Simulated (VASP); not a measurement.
# YP (F-43m) in VASP: a series of runs, part 2 of 2

VASP 6.6.1. The steps go on from the part before.

## 4. Single point, PBEsol

INCAR reads:

```
ALGO = Normal
EDIFF = 1E-6
ENCUT = 500
GGA = PS
GGA_COMPAT = F
ISIF = 2
ISMEAR = 1
LASPH = T
LCHARG = F
LREAL = F
LWAVE = F
NBANDS = 15
NELM = 120
PREC = Accurate
SIGMA = 0.001
```

KPOINTS reads:

```
k-points
0
Gamma
  6 6 6
```

POSCAR reads:

```
YP
1.0
    0.0000000000      3.1448955515      3.1448955515
    3.1448955515      0.0000000000      3.1448955515
    3.1448955515      3.1448955515      0.0000000000
Y P
1 1
Direct
    0.0000000000      0.0000000000      0.0000000000
    0.2500000000      0.2500000000      0.2500000000
```

Potentials or basis: VASP PAW PBE potentials, release 64 (Y_sv, P).

Started as:

```
> cat potpaw_PBE.64/Y_sv/POTCAR potpaw_PBE.64/P/POTCAR > POTCAR
> mpirun -np 1 vasp_std > vasp.out
```

OUTCAR:

```text
EDIFF = 1E-6
   ENCUT = 500
   GGA = PS
   ISIF = 2
   ISMEAR = 1
   LASPH = T
   LREAL = F
   NELM = 120
   PREC = Accurate

 ion  position               nearest neighbor table
   1  0.000  0.000  0.000-   2 2.72   2 2.72   2 2.72   2 2.72
   2  0.250  0.250  0.250-   1 2.72   1 2.72   1 2.72   1 2.72

  LATTYP: Found a face centered cubic cell.
 ALAT       =     6.2897911030

  Lattice vectors:

 A1 = (   0.0000000000,   3.1448955515,   3.1448955515)
 A2 = (   3.1448955515,   0.0000000000,   3.1448955515)
 A3 = (   3.1448955515,   3.1448955515,   0.0000000000)

Analysis of symmetry for initial positions (statically):
=====================================================================
 Subroutine PRICEL returns:
 Original cell was already a primitive cell.

 Routine SETGRP: Setting up the symmetry group for a
 face centered cubic supercell.

 Subroutine GETGRP returns: Found 24 space group operations
 (whereof 24 operations were pure point group operations)
 out of a pool of 48 trial point group operations.

The static configuration has the point symmetry T_d .

Analysis of symmetry for dynamics (positions and initial velocities):
=====================================================================
 Subroutine PRICEL returns:
 Original cell was already a primitive cell.

 Routine SETGRP: Setting up the symmetry group for a
 face centered cubic supercell.

 Subroutine GETGRP returns: Found 24 space group operations
 (whereof 24 operations were pure point group operations)
 out of a pool of 48 trial point group operations.

The dynamic configuration has the point symmetry T_d .

 Subroutine INISYM returns: Found 24 space group operations
 (whereof 24 operations are pure point group operations),
 and found     1 'primitive' translations

----------------------------------------------------------------------------------------

                                     Primitive cell

  volume of cell :      62.2083

  direct lattice vectors                    reciprocal lattice vectors
[... 108 lines left out ...]
   LRPA    =     F    only Hartree local field effects (RPA)
 non-spin polarized calculation
 Methfessel and Paxton  Order N= 1 SIGMA  =   0.00
  energy-cutoff  :      500.00
  volume of cell :       62.21
 maximum number of plane-waves:      1596
   NGX = 17   NGY = 17   NGZ = 17

 number of electron      16.0000001 magnetization

 Free energy of the ion-electron system (eV)
  ---------------------------------------------------
  ext. energy  EPLUGINS =         0.00000000
  ---------------------------------------------------
  free energy    TOTEN  =       -14.64830263 eV

  energy without entropy =      -14.64830263  energy(sigma->0) =      -14.64830263

 E-fermi :   1.3619     XC(G=0):  -8.6635

 val. band max:        1.3470378913   @ k =   0.5000   0.5000   0.0000
 cond. band min:       2.8954196955   @ k =   0.5000   0.5000   0.0000
 fundamental gap:      1.5483818042
 Fermi energy:         1.3619005685

 k-point     1 :       0.0000    0.0000    0.0000
  band No.  band energies     occupation
      1     -40.1807      2.00000
      2     -20.1770      2.00000
      3     -20.1770      2.00000
      4     -20.1770      2.00000
      5      -7.2062      2.00000
      6       0.5260      2.00000
      7       0.5260      2.00000
      8       0.5260      2.00000
      9       4.1824      0.00000
     10       4.6975      0.00000
     11       4.6975      0.00000
     12       8.2414      0.00000
     13       8.2414      0.00000
     14       8.2414      0.00000
[... 257 lines left out ...]
      2     -20.2599      2.00000
      3     -20.2199      2.00000
      4     -20.2088      2.00000
      5      -6.3437      2.00000
      6      -0.3018      2.00000
      7       0.7053      2.00000
      8       1.3201      2.00000
      9       2.9245      0.00000
     10       4.5427      0.00000
     11       5.5697      0.00000
     12       6.0822      0.00000
     13       7.0149      0.00000
     14       9.9847      0.00000
     15      10.5491      0.00000

------------------------ aborting loop because EDIFF is reached ----------------------------------------

  FORCE on cell =-STRESS in cart. coord.  units (eV):
  Direction    XX          YY          ZZ          XY          YZ          ZX
  --------------------------------------------------------------------------------------
  -------------------------------------------------------------------------------------
  Total       -0.6864101     -0.6864101     -0.6864101      0.0000000      0.0000000     -0.0000000
  in kB      -17.6785077    -17.6785077    -17.6785077      0.0000000      0.0000000     -0.0000000
  external PRESSURE =     -17.6785077 kB  Pullay stress =       0.0000000 kB

 VOLUME and BASIS-vectors are now :
 -----------------------------------------------------------------------------
  energy-cutoff  :      500.00
  volume of cell :       62.21
      direct lattice vectors                 reciprocal lattice vectors
     0.000000000  3.144895551  3.144895551    -0.158987792  0.158987792  0.158987792
     3.144895551  0.000000000  3.144895551     0.158987792 -0.158987792  0.158987792
     3.144895551  3.144895551  0.000000000     0.158987792  0.158987792 -0.158987792

 POSITION                                       TOTAL-FORCE (eV/Angst)
 -----------------------------------------------------------------------------------
      0.00000      0.00000      0.00000         0.000000      0.000000      0.000000
      1.57245      1.57245      1.57245        -0.000000     -0.000000     -0.000000
 -----------------------------------------------------------------------------------
    total drift:                                0.000000      0.000000      0.000000

  FREE ENERGIE OF THE ION-ELECTRON SYSTEM (eV)
  ---------------------------------------------------
  free  energy   TOTEN  =       -14.6483026256 eV

  energy  without entropy=      -14.6483026256  energy(sigma->0) =      -14.64830263
```

OSZICAR:

```text
N       E                     dE             d eps       ncg     rms          rms(c)
DAV:   1     0.457387908803E+02    0.45739E+02   -0.71681E+03   480   0.925E+02
DAV:   2    -0.131495444728E+02   -0.58888E+02   -0.53854E+02   613   0.182E+02
DAV:   3    -0.161790870861E+02   -0.30295E+01   -0.29994E+01   711   0.314E+01
DAV:   4    -0.163091311507E+02   -0.13004E+00   -0.12999E+00   656   0.652E+00
DAV:   5    -0.163116964596E+02   -0.25653E-02   -0.25650E-02   703   0.801E-01    0.253E+01
DAV:   6    -0.147047554956E+02    0.16069E+01   -0.26559E+00   522   0.821E+00    0.194E+01
DAV:   7    -0.146567913417E+02    0.47964E-01   -0.69105E-01   727   0.436E+00    0.826E+00
DAV:   8    -0.146524719159E+02    0.43194E-02   -0.14407E-01   592   0.211E+00    0.352E-01
DAV:   9    -0.146484675832E+02    0.40043E-02   -0.17123E-02   558   0.745E-01    0.213E-01
DAV:  10    -0.146482660935E+02    0.20149E-03   -0.10620E-03   607   0.259E-01    0.185E-01
DAV:  11    -0.146482986197E+02   -0.32526E-04   -0.24180E-04   706   0.109E-01    0.700E-02
DAV:  12    -0.146483000797E+02   -0.14599E-05   -0.10944E-05   592   0.287E-02    0.204E-02
DAV:  13    -0.146483025067E+02   -0.24270E-05   -0.37340E-06   571   0.127E-02    0.783E-03
DAV:  14    -0.146483026256E+02   -0.11886E-06   -0.47410E-07   401   0.476E-03
   1 F= -.14648303E+02 E0= -.14648303E+02  d E =0.399980E-98
```

stdout:

```text
POSCAR found type information on POSCAR Y P
 POSCAR found :  2 types and       2 ions
 scaLAPACK will be used
 -----------------------------------------------------------------------------
|                                                                             |
|                                                                             |
|     You enforced a specific xc type in the INCAR file but a different       |
|     I HOPE YOU KNOW WHAT YOU ARE DOING!                                     |
|                                                                             |
 -----------------------------------------------------------------------------

 LDA part: xc-table for (Slater+PW92), standard interpolation
 POSCAR, INCAR and KPOINTS ok, starting setup
 FFT: planning ... GRIDC
 FFT: planning ... GRID_SOFT
 FFT: planning ... GRID
 WAVECAR not read
 entering main loop
```

Wall time 15 s (1 thread of Intel Xeon (Emerald Rapids), shared host); peak memory 0.19 GiB.

What came out:

| Property | Result |
| --- | --- |
| Free energy | -14.6483 eV |
| Pressure | -1.8 GPa |
| Band gap on the k mesh | 1.55 eV |

Levels at points of the mesh, in eV from the valence-band top:
| k point | band 5 | band 6 | band 7 | band 8 | band 9 | band 10 | band 11 | band 12 |
| --- | --- | --- | --- | --- | --- | --- | --- | --- |
| (0.00, 0.00, 0.00) | -8.55 | -0.82 | -0.82 | -0.82 | 2.84 | 3.35 | 3.35 | 6.89 |
| (0.50, 0.00, 0.00) | -7.91 | -1.72 | -0.51 | -0.51 | 3.50 | 3.75 | 3.75 | 5.19 |
| (0.50, 0.50, 0.00) | -7.69 | -2.05 | 0.00 | 0.00 | 1.55 | 3.41 | 4.49 | 4.51 |

Caveat: the structure was generated, so it needn't be the stable form of YP; the PAW data sets were made with another functional, which shifts forces and pressure a little. A k mesh can miss the band edges.

## 5. Single point, PBEsol

INCAR reads:

```
SYSTEM = YP
PREC = Accurate ; ENCUT = 500
EDIFF = 1E-6 ; ISMEAR = 0
SIGMA = 0.01 ; LREAL = .FALSE.
LASPH = .TRUE. ; NELM = 120
ALGO = Normal ; ISIF = 2
LWAVE = .FALSE. ; LCHARG = .FALSE.
GGA = PS ; NBANDS = 15
GGA_COMPAT = .FALSE.
```

KPOINTS reads:

```
Automatic mesh
0
G
  6 6 6
  0 0 0
```

POSCAR is that of step 4.

Started as:

```
> cat potpaw_PBE.64/Y_sv/POTCAR potpaw_PBE.64/P/POTCAR > POTCAR
> mpirun -np 1 vasp_std > vasp.out
```

Run time: 20 s. Hardware: 1 thread of AMD EPYC (Zen 4), shared host; peak memory 0.16 GiB.

Results (log left out):

```yaml
Free_energy: -14.6483 eV
Pressure: -1.8 GPa
Band_gap_on_the_k_mesh: 1.55 eV
```

Levels at points of the mesh, in eV from the valence-band top:
| k point | band 5 | band 6 | band 7 | band 8 | band 9 | band 10 | band 11 | band 12 |
| --- | --- | --- | --- | --- | --- | --- | --- | --- |
| (0.00, 0.00, 0.00) | -8.55 | -0.82 | -0.82 | -0.82 | 2.84 | 3.35 | 3.35 | 6.89 |
| (0.50, 0.00, 0.00) | -7.91 | -1.72 | -0.51 | -0.51 | 3.50 | 3.75 | 3.75 | 5.19 |
| (0.50, 0.50, 0.00) | -7.69 | -2.05 | 0.00 | 0.00 | 1.55 | 3.41 | 4.49 | 4.51 |

Caveat: the structure was generated, so it needn't be the stable form of YP; the PAW data sets were made with another functional, which shifts forces and pressure a little. A k mesh can miss the band edges.

## 6. Overview

| level | k mesh | cutoff (eV) | smearing | grid for exact exchange (PRECFOCK) | share of exact exchange | screening parameter | gap on the mesh (eV) | pressure (GPa) |
| --- | --- | --- | --- | --- | --- | --- | --- | --- |
| PBEsol | 6 × 6 × 6 | 500 | methfessel-paxton 0.05 eV | - | - | - | 1.55 | -1.8 |
| PBE-based screened hybrid with 75 % exact exchange | 4 × 4 × 4 | 400 | gaussian 0.01 eV | Normal | 0.75 | 0.1 1/Å | 5.02 | -1.1 |
| PBEsol | 6 × 6 × 6 | 500 | methfessel-paxton 0.001 eV | - | - | - | 1.55 | -1.8 |
| PBEsol | 6 × 6 × 6 | 500 | gaussian 0.01 eV | - | - | - | 1.55 | -1.8 |

Alike in all rows: task single point; potentials or basis VASP PAW PBE potentials, release 64 (Y_sv, P); no spin polarisation; cell as given.

Caveats: some runs use coarse meshes; the structure was generated, so it needn't be the stable form of YP; the PAW data sets were made with another functional, which shifts forces and pressure a little.

Absolute energies hang on the potentials; compare differences alone.
